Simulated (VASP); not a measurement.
A 71-atom supercell of SiC (4h) holds Si vacancy in charge state -1. The total moment is held at 1 and at 3 μB, each state at its own PBE geometry, and the energies are from single-point runs without further relaxation. Level of theory: HSE06 screened hybrid, VASP's PBE PAW potentials (set 64) (plane waves; VASP 6.6.1). Numerical set-up: PREC = Normal, LREAL = Auto, ISYM = 0, NELECT = 285.0, EDIFF = 1E-5, 400 eV cut-off, 1×1×1 Γ-centred mesh, Gaussian smearing of 0.050 eV, potentials Si C.

The cell is charged, with a uniform compensating background. The supercell is sampled at Γ alone, which is coarse: total energies, pressure and levels can be off, energies of defects by several tenths of an eV.

Q: Which spin state lies lower, and by how much?

A: The state with 3 μB lies lower, by 0.17 eV.

The cell is a supercell with a defect, built from SiC (4h). The cell's shape comes from a PBE relaxation.
